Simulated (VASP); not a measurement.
A convergence study with VASP on CdS (wurtzite): a few settings are varied, all else stays as given below, so the limit is that of these other settings.

```
CdS
1.0
    2.07000    -3.58534     0.00000
    2.07000     3.58534     0.00000
    0.00000     0.00000     6.72000
Cd S
2 2
Direct
  0.66667   0.33333   0.50000
  0.33333   0.66667   0.00000
  0.66667   0.33333   0.87700
  0.33333   0.66667   0.37700
```

Calculation: LDA (Ceperley-Alder, Perdew-Zunger), VASP's LDA PAW potentials (set 64) (plane waves; VASP 6.6.1). The last row used: 550 eV cut-off, 13×13×7 Γ-centred mesh, second-order Methfessel-Paxton smearing of 0.40 eV, potentials Cd S.

| setting | E (eV/atom) | pressure (GPa) | irreducible k-points |
|---|---|---|---|
| ISMEAR = -1, SIGMA = 0.01, 3×3×2 mesh | -3.6530 | -1.96 | 6 |
| ISMEAR = -1, SIGMA = 0.1, 3×3×2 mesh | -3.6529 | -1.93 | 6 |
| ISMEAR = 0, SIGMA = 0.01, 3×3×2 mesh | -3.6530 | -1.96 | 6 |
| ISMEAR = 0, SIGMA = 0.2, 3×3×2 mesh | -3.6530 | [?] | 6 |
| ISMEAR = 1, SIGMA = 0.05, 3×3×2 mesh | -3.6530 | -1.96 | 6 |
| ISMEAR = 1, SIGMA = 0.2, 3×3×2 mesh | -3.6528 | -1.96 | 6 |
| ISMEAR = 2, SIGMA = 0.05, 3×3×2 mesh | -3.6530 | -1.96 | 6 |
| ISMEAR = 2, SIGMA = 0.2, 3×3×2 mesh | -3.6527 | -1.96 | 6 |
| ISMEAR = -1, SIGMA = 0.01, 7×7×4 mesh | -3.6981 | -2.28 | 24 |
| ISMEAR = -1, SIGMA = 0.2, 7×7×4 mesh | -3.6976 | -2.27 | 24 |
| ISMEAR = 0, SIGMA = 0.01, 7×7×4 mesh | -3.6981 | -2.28 | 24 |
| ISMEAR = 0, SIGMA = 0.4, 7×7×4 mesh | -3.6980 | -2.28 | 24 |
| ISMEAR = 1, SIGMA = 0.05, 7×7×4 mesh | -3.6981 | -2.28 | 24 |
| ISMEAR = 1, SIGMA = 0.4, 7×7×4 mesh | -3.6981 | -2.32 | 24 |
| ISMEAR = 2, SIGMA = 0.05, 7×7×4 mesh | -3.6981 | -2.28 | 24 |
| ISMEAR = 2, SIGMA = 0.4, 7×7×4 mesh | -3.6979 | -2.29 | 24 |
| ISMEAR = -1, SIGMA = 0.05, 13×13×7 mesh | -3.6984 | -2.28 | 84 |
| ISMEAR = -1, SIGMA = 0.2, 13×13×7 mesh | -3.6980 | -2.27 | 84 |
| ISMEAR = 0, SIGMA = 0.1, 13×13×7 mesh | -3.6984 | -2.28 | 84 |
| ISMEAR = 0, SIGMA = 0.4, 13×13×7 mesh | -3.6984 | -2.28 | 84 |
| ISMEAR = 1, SIGMA = 0.1, 13×13×7 mesh | -3.6984 | -2.28 | 84 |
| ISMEAR = 1, SIGMA = 0.4, 13×13×7 mesh | -3.6984 | -2.31 | 84 |
| ISMEAR = 2, SIGMA = 0.1, 13×13×7 mesh | -3.6984 | -2.28 | 84 |
| ISMEAR = 2, SIGMA = 0.4, 13×13×7 mesh | -3.6982 | -2.29 | 84 |

Problem. Fill in the missing entries.

Solution. 
- ISMEAR = 0, SIGMA = 0.2, 3×3×2 mesh, pressure (GPa): -1.97

Left out are rungs that failed or repeat a setting and relaxations that didn't move; long series are thinned to 24 rows.

The compound is CdS in the wurtzite structure. The cell was not relaxed at this level.
